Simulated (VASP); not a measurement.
Calculation: PBE GGA, VASP's PBE PAW potentials (set 64) (plane waves; VASP).

VASP ran on this input.

### INCAR
```
ALGO=Normal
EDIFF=1E-6
ENCUT=400
GGA=PE
ISIF=2
ISMEAR=0
LASPH=T
LCHARG=F
LMAXMIX=4
LREAL=F
LWAVE=F
NELM=100
PREC=Accurate
SIGMA=0.05
SYSTEM=Mg2Sn
```

### POSCAR
```
Mg2Sn
6.89520
  0.0000000000   0.5000000000   0.5000000000
  0.5000000000   0.0000000000   0.5000000000
  0.5000000000   0.5000000000   0.0000000000
Mg Sn
2 1
Cartesian
  0.2500000000   0.2500000000   0.2500000000
  0.7500000000   0.7500000000   0.7500000000
  0.0000000000   0.0000000000   0.0000000000
```

File KPOINTS:
```
Automatic mesh
0
Gamma
4 4 4
0 0 0
```

POTCAR, in this order: Mg Sn_d (PBE.64 set). Program: vasp_std.

The resulting files:

### OUTCAR
```
 ion  position               nearest neighbor table
   1  0.250  0.250  0.250-   3 2.99   3 2.99   3 2.99   3 2.99   2 3.45   2 3.45   2 3.45   2 3.45
                             2 3.45   2 3.45
   2  0.750  0.750  0.750-   3 2.99   3 2.99   3 2.99   3 2.99   1 3.45   1 3.45   1 3.45   1 3.45
                             1 3.45   1 3.45
   3  0.000  0.000  0.000-   1 2.99   2 2.99   2 2.99   2 2.99   2 2.99   1 2.99   1 2.99   1 2.99
  LATTYP: Found a face centered cubic cell.
 ALAT       =     6.8952000000
 Subroutine PRICEL returns:
 Original cell was already a primitive cell.
 Subroutine GETGRP returns: Found 48 space group operations
The static configuration has the point symmetry O_h .
The dynamic configuration has the point symmetry O_h .
 Subroutine INISYM returns: Found 48 space group operations
 Subroutine IBZKPT returns following result:
 Found      8 irreducible k-points:

 Following reciprocal coordinates:
            Coordinates               Weight
  0.000000  0.000000  0.000000      1.000000
  0.250000  0.000000  0.000000      8.000000
  0.500000  0.000000  0.000000      4.000000
  0.250000  0.250000  0.000000      6.000000
  0.500000  0.250000  0.000000     24.000000
 -0.250000  0.250000  0.000000     12.000000
...
```

### OSZICAR
```
       N       E                     dE             d eps       ncg     rms          rms(c)
DAV:   1     0.830946764991E+02    0.83095E+02   -0.77715E+03   208   0.126E+03
DAV:   2    -0.106521730805E+01   -0.84160E+02   -0.82568E+02   218   0.280E+02
DAV:   3    -0.740162995537E+01   -0.63364E+01   -0.62362E+01   263   0.802E+01
DAV:   4    -0.756295437939E+01   -0.16132E+00   -0.16129E+00   241   0.139E+01
DAV:   5    -0.756933640161E+01   -0.63820E-02   -0.63819E-02   290   0.264E+00    0.324E+00
DAV:   6    -0.729179948355E+01    0.27754E+00   -0.32866E-01   253   0.260E+00    0.174E+00
DAV:   7    -0.723799727053E+01    0.53802E-01   -0.17227E-01   243   0.306E+00    0.558E-01
DAV:   8    -0.724039675703E+01   -0.23995E-02   -0.14010E-02   238   0.172E+00    0.175E-01
DAV:   9    -0.724066677538E+01   -0.27002E-03   -0.11672E-03   256   0.477E-01    0.405E-02
DAV:  10    -0.724073485346E+01   -0.68078E-04   -0.12358E-04   238   0.103E-01    0.177E-02
DAV:  11    -0.724074808747E+01   -0.13234E-04   -0.22824E-05   233   0.409E-02    0.574E-03
DAV:  12    -0.724074845149E+01   -0.36402E-06   -0.50267E-06   228   0.122E-02
   1 F= -.72407485E+01 E0= -.72407472E+01  d E =-.248236E-05
```

**OUTCAR**
```
------------------------ aborting loop because EDIFF is reached ----------------------------------------
  FORCE on cell =-STRESS in cart. coord.  units (eV):
  Direction    XX          YY          ZZ          XY          YZ          ZX
  --------------------------------------------------------------------------------------
  Total       -0.7219503     -0.7219503     -0.7219503     -0.0000000      0.0000000     -0.0000000
  in kB      -14.1135824    -14.1135824    -14.1135824     -0.0000000      0.0000000     -0.0000000
  external PRESSURE =     -14.1135824 kB  Pullay stress =       0.0000000 kB
  volume of cell :       81.96
      direct lattice vectors                 reciprocal lattice vectors
     0.000000000  3.447600000  3.447600000    -0.145028426  0.145028426  0.145028426
     3.447600000  0.000000000  3.447600000     0.145028426 -0.145028426  0.145028426
     3.447600000  3.447600000  0.000000000     0.145028426  0.145028426 -0.145028426
  FREE ENERGIE OF THE ION-ELECTRON SYSTEM (eV)
  ---------------------------------------------------
  free  energy   TOTEN  =        -7.2407484515 eV

  energy  without entropy=       -7.2407459691  energy(sigma->0) =       -7.24074721
```
(Selected blocks of OUTCAR.)

The compound is Mg2Sn in the antifluorite structure. The cell was not relaxed at this level. The k-mesh is coarse (spacing up to 0.39 per Å, 2π included), so the numbers may not be converged in it.
